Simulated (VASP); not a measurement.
# Whole or split: adsorption on zinc-blende GaAs(110), part 3 of 3

Do small molecules bind whole or split on this face, and how strongly? Model: zinc-blende GaAs(110), 2 x 1, eight layers.

VASP 6.6.1, plane waves and PAW; the level of theory is named at each step.

So far: The starting structure; Relax the state, PBE; Potential of the state, PBE; Free molecule: NH3, PBE.

## (7) Other level, r2SCAN+rVV10

The geometry is held, and the energy is taken at another level.

Level: r2SCAN with rVV10; plane waves and PAW (Ga_d, As, N, H).

System, named by how it was started: NH3 split on zinc-blende GaAs(110), 2 x 1, eight layers. The cell holds 36 atoms: 16 Ga, 16 As, 1 N and 3 H. Its edges and angles: a = 8.090 Å, b = 5.721 Å, c = 30.832 Å, α = 90.0°, β = 90.0°, γ = 90.0°. It derives from GaAs. Vacuum lies along c.

File INCAR:

```
SYSTEM = Ga16As16H3N
PREC = Normal
ENCUT = 400
EDIFF = 1E-05
NELM = 120
ISMEAR = 0
SIGMA = 0.05
LREAL = Auto
ALGO = Normal
METAGGA = R2SCAN
LUSE_VDW = .TRUE.
IVDW_NL = 2
BPARAM = 11.95
CPARAM = 0.0093
LASPH = .TRUE.
NBANDS = 176
LORBIT = 11
LWAVE = .FALSE.
LCHARG = .FALSE.
NCORE = 4
IDIPOL = 3
LDIPOL = .TRUE.
DIPOL = 0.5 0.5 0.489
ISYM = 0
```

File POSCAR:

```
Ga16As16H3N
1.0
    8.0904838590      0.0000000000      0.0000000000
    0.0000000000      5.7208360000      0.0000000000
    0.0000000000      0.0000000000     30.8323714940
Ga As N H
16 16 1 3
Direct
    0.0009773267      0.0747526387      0.2449660478
    0.0011731638      0.0046045212      0.3613162206
    0.0021484530      0.0054945874      0.4905615062
    0.0074370228      0.0180931857      0.6203175663
    0.5009151886      0.0745354076      0.2450637517
    0.5010910255      0.0041967506      0.3615053225
    0.5014040860      0.0078518311      0.4911032867
    0.4961480390      0.9930045227      0.6229717938
    0.2508526466      0.4983129493      0.2923055898
    0.2518119799      0.5045202753      0.4247964542
    0.2528567905      0.5071359687      0.5551802716
    0.2824002449      0.5028178065      0.6884912882
    0.7507460320      0.4982110161      0.2922804915
    0.7516203480      0.5050017001      0.4246552517
    0.7519868124      0.5072938034      0.5545288719
    0.7321107224      0.5701738501      0.6712257589
    0.2511079070      0.2832813801      0.2219774921
    0.2512521465      0.2550773021      0.3594579213
    0.2511507337      0.2555891129      0.4902342274
    0.2572538472      0.2636982331      0.6211851959
    0.7508118518      0.2831804396      0.2219333484
    0.7510196538      0.2549605022      0.3594079924
    0.7523425950      0.2543548224      0.4898233388
    0.7470028197      0.2488172921      0.6195279736
    0.0008028494      0.7489532870      0.2960382261
    0.0017696014      0.7528593864      0.4259221728
    0.0024298657      0.7582333151      0.5558852602
    0.0103253600      0.7358332725      0.6813868477
    0.5008370214      0.7489593114      0.2961599815
    0.5017714756      0.7535403315      0.4263409762
    0.5024185996      0.7560296882      0.5558455101
    0.5018748672      0.8009362987      0.6951740216
    0.2540041583      0.3317752265      0.7398700562
    0.9856803929      0.8981111441      0.7203634025
    0.2232101113      0.1599808750      0.7356464008
    0.3556015757      0.3364542228      0.7596262671
```

File KPOINTS:

```
Automatic mesh
0
Monkhorst-Pack
2 2 1
0 0 0
```

The projector-augmented-wave data sets are Ga_d, As, N and H (PBE family, release 64).

On the command line:

```
$ mpirun -np 4 vasp_std
```

What it wrote:

```text
[banner, memory and clock lines left out]
running    4 mpi-ranks, on    1 nodes
[...]
|                                                                             |
|               ----> ADVICE to this user running VASP <----                  |
|                                                                             |
|     You have switched on vdW-DFT.                                           |
|     This routine was written and supplied by Jiri Klimes. We recommend      |
|     that you carefully read and cite the following publications:            |
|       J. Klimes, D.R. Bowler, A. Michelides                                 |
|          J. Phys.: Cond Matt. 22 022201 (2010)                              |
|       J. Klimes, D.R. Bowler, A. Michelides                                 |
|          Phys. Rev. B. 83, 195131 (2011)                                    |
|     and references therein.                                                 |
|                                                                             |

[...]
DAV:  21    -0.439814869252E+03   -0.21282E-03   -0.10335E-04   680   0.302E-02    0.966E-03
Total rVV10 correction in eV:      9.8799888   348.1608752
DAV:  22    -0.439814896451E+03   -0.27199E-04   -0.11307E-05   624   0.166E-02    0.791E-03
Total rVV10 correction in eV:      9.8799386   348.1608927
DAV:  23    -0.439814960054E+03   -0.63603E-04   -0.12071E-05   504   0.136E-02    0.169E-03
Total rVV10 correction in eV:      9.8798707   348.1609154
DAV:  24    -0.439815004436E+03   -0.44382E-04   -0.86667E-06   536   0.117E-02    0.178E-03
Total rVV10 correction in eV:      9.8798222   348.1609277
DAV:  25    -0.439815041641E+03   -0.37205E-04   -0.39225E-06   496   0.881E-03    0.106E-03
Total rVV10 correction in eV:      9.8798019   348.1609251
DAV:  26    -0.439815073900E+03   -0.32260E-04   -0.36150E-06   504   0.976E-03    0.549E-04
Total rVV10 correction in eV:      9.8797948   348.1609240
DAV:  27    -0.439815085604E+03   -0.11704E-04   -0.18860E-06   488   0.586E-03    0.397E-04
Total rVV10 correction in eV:      9.8797932   348.1609189
DAV:  28    -0.439815091081E+03   -0.54772E-05   -0.13366E-06   472   0.484E-03
Total rVV10 correction in eV:      9.8797930   348.1609198
Total rVV10 correction in eV:      9.8797901   348.1609184
   1 F= -.43981509E+03 E0= -.43981509E+03  d E =-.421466E-16
```

Wall time 4.2 min (4 MPI ranks of Intel Xeon 6975P-C (Granite Rapids), shared host); peak memory 1.7 GiB.

From OUTCAR (step 7):

```text
  Total      -19.6934666    -12.4673565     -8.1295336      0.0016503     -0.5752795     -0.0627065
  in kB      -22.1101571    -13.9972925     -9.1271522      0.0018528     -0.6458751     -0.0704015
  external PRESSURE =     -15.0782006 kB  Pullay stress =       0.0000000 kB

 POSITION                                       TOTAL-FORCE (eV/Angst)
 -----------------------------------------------------------------------------------
      0.00791      0.42765      7.55288        -0.001846      0.039975     -0.007037
      0.00949      0.02634     11.14024        -0.003392     -0.031007     -0.016753
      0.01738      0.03143     15.12517        -0.002572     -0.018120      0.003867
      0.06017      0.10351     19.12586         0.002792      0.011904      0.019543
      4.05265      0.42640      7.55590         0.004547      0.041672     -0.012095
      4.05407      0.02401     11.14607        -0.005540     -0.042991     -0.018084
      4.05660      0.04492     15.14188        -0.010426      0.008714      0.015200
      4.01408      5.68082     19.20770         0.038732      0.042670      0.024287
      2.02952      2.85077      9.01247        -0.000943      0.051667     -0.027725
      2.03728      2.88628     13.09748        -0.005511     -0.037144     -0.005016
      2.04573      2.90124     17.11752        -0.005602     -0.008522      0.010826
      2.28475      2.87654     21.22782         0.001377     -0.008115      0.103619
      6.07390      2.85018      9.01170         0.000290      0.051666     -0.032774
      6.08097      2.88903     13.09313        -0.002162     -0.040145     -0.010879
[...]
-----------------------------------------------------------------------------------
    total drift:                               -0.005845     -0.152397      0.015451

  FREE ENERGIE OF THE ION-ELECTRON SYSTEM (eV)
  ---------------------------------------------------
  free  energy   TOTEN  =      -439.8150910814 eV

  energy  without entropy=     -439.8150910814  energy(sigma->0) =     -439.81509108

[... 2 parts as in an earlier step ...]

[... 1 further part left out ...]
[key lines of the parts left out:]
E-fermi :  -0.7197
```

Read from the output:

- energy(sigma→0) of the program: -439.8151 eV

## (8) The energy by hand

For “NH3, split”, from the relaxed energies at PBE+D3(BJ): [-157.797 − (-138.143) − (1) × (-19.550)] = -0.10 eV.

## (9) All members

The other members went through these steps as far as the tables show, with one cutoff; 33 runs are not shown, of which 5 ended short or failed. The session took 23 core hours (wall time by ranks) on a shared machine.

Adsorption energy against the free molecule; static energies, no zero-point or thermal terms; gaps and levels are left out, since the shifted mesh misses the zone centre.

| state | from state | gas taken up (+) or given off (-) | energy, PBE+D3(BJ) (eV) | energy, r2SCAN+rVV10 (eV) |
| --- | --- | --- | --- | --- |
| clean |  |  |  |  |
| HF, whole | clean | +1 HF | -0.22 | -0.27 |
| HF, split | clean | +1 HF | -0.89 | -1.10 |
| HCl, whole | clean | +1 HCl | -0.23 | -0.24 |
| HCl, split | clean | +1 HCl | -1.24 | -1.42 |
| NH3, whole | clean | +1 NH3 | -1.11 | -1.25 |
| NH3, split | clean | +1 NH3 | -0.10 | -0.25 |
| H2S, whole | clean | +1 H2S | -0.77 | -0.78 |
| H2S, split | clean | +1 H2S | -0.88 | -0.96 |

A blank entry does not apply, was not run or did not finish.

| state | nearest pair between the added atoms and the rest | its distance (Å) | residual force where the relaxation ended short (eV/Å) |
| --- | --- | --- | --- |
| clean |  |  |  |
| HF, whole | H-As | 2.57 |  |
| HF, split | H-As | 1.53 |  |
| HCl, whole | H-As | 2.78 |  |
| HCl, split | H-As | 1.53 |  |
| NH3, whole | N-Ga | 2.16 | 0.10 |
| NH3, split | H-As | 1.53 |  |
| H2S, whole | H-As | 2.47 |  |
| H2S, split | H-As | 1.53 |  |

## (10) Results

```json
{"HF, whole": "binding -0.22 eV", "HF, split": "binding -0.89 eV", "HCl, whole": "binding -0.23 eV", "HCl, split": "binding -1.24 eV", "NH3, whole": "binding -1.11 eV", "NH3, split": "binding -0.10 eV", "H2S, whole": "binding -0.77 eV", "H2S, split": "binding -0.88 eV"}
```

At PBE+D3(BJ), taking the lower tabled end of each molecule, HCl binds most strongly (-1.24 eV) and, of those with both ends, H2S least (-0.88 eV). The split start ends lower for HF, HCl and H2S. The whole start ends lower for NH3. The names give the start; a molecule may split or join in the relaxation. r2SCAN+rVV10 on the same geometries moves the energies by -0.21 to -0.01 eV. Relaxations that ended short were kept, and marked by their residual force, under a picked 0.12 eV/Å. Energies that differ by a few hundredths of an eV are ties at this force threshold. One start was relaxed for each state, in a small cell at high coverage; entropy of the gases, which favours steps that give off gas, is left out.

[Lines on the potential files, build, host, timing and source positions are cut from VASP's logs without a mark.]

[Logs are printed without paths, hosts, clocks, repeated set-up lines and the standing remarks that a program may print on its own settings, such as how far it seeks lower states.]

[Hosts, paths, dates, database ids (printed as entryN), source tags and the programs' standing remarks are cut or masked in the printed files.]

[In band tables of VASP the shares of atoms and orbitals are scaled to a sum of 1 inside the atoms' spheres.]
